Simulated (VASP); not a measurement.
OSZICAR of a VASP run on Li₂O (antifluorite):

### OSZICAR
```
       N       E                     dE             d eps       ncg     rms          rms(c)
DAV:   1     0.460788166384E+02    0.46079E+02   -0.72179E+03   716   0.148E+03
DAV:   2    -0.110065385733E+02   -0.57085E+02   -0.55401E+02   796   0.266E+02
DAV:   3    -0.159046518035E+02   -0.48981E+01   -0.48787E+01  1276   0.646E+01
DAV:   4    -0.159587211772E+02   -0.54069E-01   -0.54033E-01   914   0.772E+00
DAV:   5    -0.159590499212E+02   -0.32874E-03   -0.32873E-03  1038   0.472E-01    0.770E+00
DAV:   6    -0.141206727553E+02    0.18384E+01   -0.89865E+00   700   0.203E+01    0.260E+00
DAV:   7    -0.141128327556E+02    0.78400E-02   -0.15580E-01   800   0.382E+00    0.153E+00
DAV:   8    -0.141187671784E+02   -0.59344E-02   -0.58574E-02   840   0.299E+00    0.348E-01
DAV:   9    -0.141176657874E+02    0.11014E-02   -0.89505E-03   882   0.856E-01    0.109E-01
DAV:  10    -0.141179952417E+02   -0.32945E-03   -0.98556E-04   766   0.281E-01    0.330E-02
DAV:  11    -0.141179897245E+02    0.55173E-05   -0.30088E-05   896   0.766E-02    0.878E-03
DAV:  12    -0.141179911125E+02   -0.13881E-05   -0.39688E-06   872   0.198E-02    0.238E-03
DAV:  13    -0.141179910528E+02    0.59750E-07   -0.42060E-07   550   0.820E-03
   1 F= -.10242543E+02 E0= -.10242543E+02  d E =-.102425E+02
       N       E                     dE             d eps       ncg     rms          rms(c)
DAV:   1    -0.141492054592E+02   -0.31214E-01   -0.47553E+00   724   0.225E+01    0.374E+00
DAV:   2    -0.139325460246E+02    0.21666E+00   -0.11691E+00   712   0.906E+00    0.113E+00
DAV:   3    -0.139248286601E+02    0.77174E-02   -0.17625E-02   844   0.156E+00    0.672E-01
DAV:   4    -0.139210839471E+02    0.37447E-02   -0.79785E-03  1180   0.779E-01    0.752E-02
DAV:   5    -0.139210653449E+02    0.18602E-04   -0.54776E-04   776   0.282E-01    0.253E-02
DAV:   6    -0.139210750238E+02   -0.96789E-05   -0.61640E-05  1034   0.855E-02    0.132E-02
DAV:   7    -0.139210737796E+02    0.12443E-05   -0.24220E-06   740   0.213E-02    0.331E-03
DAV:   8    -0.139210741417E+02   -0.36209E-06   -0.10935E-06   508   0.115E-02
   2 F= -.10280298E+02 E0= -.10280298E+02  d E =-.377553E-01
       N       E                     dE             d eps       ncg     rms          rms(c)
DAV:   1    -0.139362350660E+02   -0.15161E-01   -0.17835E-02   724   0.135E+00    0.230E-01
DAV:   2    -0.139354231113E+02    0.81195E-03   -0.44644E-03   720   0.562E-01    0.684E-02
DAV:   3    -0.139353947434E+02    0.28368E-04   -0.67470E-05   854   0.972E-02    0.409E-02
DAV:   4    -0.139353810423E+02    0.13701E-04   -0.30130E-05  1174   0.478E-02    0.480E-03
DAV:   5    -0.139353809809E+02    0.61380E-07   -0.22670E-06   608   0.181E-02
   3 F= -.10280475E+02 E0= -.10280475E+02  d E =-.379319E-01
```

Q: Which electronic solver shows in the log?

A: It is blocked Davidson (ALGO = Normal, or the opening steps of other solvers). The INCAR had ALGO = Normal.

Q: Can the final energy be trusted as converged?

A: The run converged. It stopped with EDIFF = 1E-6, NELM = 100, NSW = 40 and EDIFFG = -0.02 after 3 ionic steps (PBE GGA, plane waves, VASP's PBE PAW potentials (set 64)). Energy and stress use the plane-wave basis of the starting cell.

The compound is Li2O in the antifluorite structure. This run relaxes it under an external pressure of 30 GPa. Symmetry was kept, so distortions that lower it aren't found.
